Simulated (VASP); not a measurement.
All values below come from PBEsol GGA, VASP's PBE PAW potentials (set 64) (plane waves; VASP).

VASP input:

KPOINTS:
```
K-points
0
gamma
8 8 8
0 0 0
```

**INCAR**
```
ALGO  =  Normal   # blocked Davidson
LWAVE  =  .False.
SYSTEM  =  Be2B
ISMEAR  =  -1   # Fermi-Dirac
LASPH  =  .True.   # aspherical one-centre terms
ENCUT  =  400   # plane-wave cut-off (eV)
ISIF  =  2   # forces and stress, cell fixed
GGA  =  PS   # PBEsol
EDIFF  =  1E-6   # SCF stop (eV)
LREAL  =  .False.
NELM  =  100   # most electronic steps
SIGMA  =  0.1   # width (eV)
LCHARG  =  .False.
PREC  =  Accurate
```

**POSCAR**
```
Be2B
1
    0.0000000000     2.3350000000     2.3350000000
    2.3350000000     0.0000000000     2.3350000000
    2.3350000000     2.3350000000     0.0000000000
Be B
2 1
Direct
  0.2500000000   0.2500000000   0.2500000000
  0.7500000000   0.7500000000   0.7500000000
  0.0000000000   0.0000000000   0.0000000000
```

POTCAR, in this order: Be B (PBE.64 set). Program: vasp_std.

Output

**OUTCAR**
```
 ion  position               nearest neighbor table
   1  0.250  0.250  0.250-   3 2.02   3 2.02   3 2.02   3 2.02   2 2.33   2 2.33   2 2.33   2 2.33
                             2 2.33   2 2.33
   2  0.750  0.750  0.750-   3 2.02   3 2.02   3 2.02   3 2.02   1 2.33   1 2.33   1 2.33   1 2.33
                             1 2.33   1 2.33
   3  0.000  0.000  0.000-   2 2.02   2 2.02   2 2.02   1 2.02   2 2.02   1 2.02   1 2.02   1 2.02
  LATTYP: Found a face centered cubic cell.
 ALAT       =     4.6700000000
 Subroutine PRICEL returns:
 Original cell was already a primitive cell.
 Subroutine GETGRP returns: Found 48 space group operations
The static configuration has the point symmetry O_h .
The dynamic configuration has the point symmetry O_h .
 Subroutine INISYM returns: Found 48 space group operations
 Subroutine IBZKPT returns following result:
 Found     29 irreducible k-points:

 Following reciprocal coordinates:
            Coordinates               Weight
  0.000000  0.000000  0.000000      1.000000
  0.125000  0.000000  0.000000      8.000000
  0.250000  0.000000  0.000000      8.000000
  0.375000  0.000000  0.000000      8.000000
  0.500000  0.000000  0.000000      4.000000
  0.125000  0.125000  0.000000      6.000000
...
```

### OSZICAR
```
       N       E                     dE             d eps       ncg     rms          rms(c)
DAV:   1    -0.352448328402E+01   -0.35245E+01   -0.26279E+03   406   0.662E+02
DAV:   2    -0.150435556412E+02   -0.11519E+02   -0.11098E+02   658   0.874E+01
DAV:   3    -0.151790676510E+02   -0.13551E+00   -0.13497E+00   497   0.101E+01
DAV:   4    -0.151795338165E+02   -0.46617E-03   -0.46612E-03   658   0.578E-01
DAV:   5    -0.151795338511E+02   -0.34549E-07   -0.34671E-07   490   0.443E-03    0.292E+00
DAV:   6    -0.148905991420E+02    0.28893E+00   -0.62252E-01   441   0.452E+00    0.148E+00
DAV:   7    -0.148418668245E+02    0.48732E-01   -0.15495E-01   532   0.231E+00    0.573E-01
DAV:   8    -0.148385635225E+02    0.33033E-02   -0.34639E-03   490   0.736E-01    0.349E-02
DAV:   9    -0.148385761690E+02   -0.12647E-04   -0.26269E-05   630   0.490E-02    0.240E-02
DAV:  10    -0.148385798504E+02   -0.36813E-05   -0.55390E-06   532   0.254E-02    0.141E-03
DAV:  11    -0.148385798512E+02   -0.79751E-09   -0.43513E-07   406   0.423E-03
   1 F= -.14838580E+02 E0= -.14828064E+02  d E =-.210313E-01
```

File OUTCAR:
```
------------------------ aborting loop because EDIFF is reached ----------------------------------------
  FORCE on cell =-STRESS in cart. coord.  units (eV):
  Direction    XX          YY          ZZ          XY          YZ          ZX
  --------------------------------------------------------------------------------------
  Total       -1.5191165     -1.5191165     -1.5191165      0.0000000      0.0000000      0.0000000
  in kB      -95.5896835    -95.5896835    -95.5896835      0.0000000      0.0000000      0.0000000
  external PRESSURE =     -95.5896835 kB  Pullay stress =       0.0000000 kB
  volume of cell :       25.46
      direct lattice vectors                 reciprocal lattice vectors
     0.000000000  2.335000000  2.335000000    -0.214132762  0.214132762  0.214132762
     2.335000000  0.000000000  2.335000000     0.214132762 -0.214132762  0.214132762
     2.335000000  2.335000000  0.000000000     0.214132762  0.214132762 -0.214132762
  FREE ENERGIE OF THE ION-ELECTRON SYSTEM (eV)
  ---------------------------------------------------
  free  energy   TOTEN  =       -14.8385798512 eV

  energy  without entropy=      -14.8175485395  energy(sigma->0) =      -14.82806420
```
(Selected blocks of OUTCAR.)

At this cut-off the stress carries a Pulay error, which pulls relaxed volumes low.

The structure comes from a measured Be2B entry of the Crystallography Open Database, whose conditions weren't checked. The cell was not relaxed at this level. The electron count is odd and the run is not spin-polarised, which forces a metal.
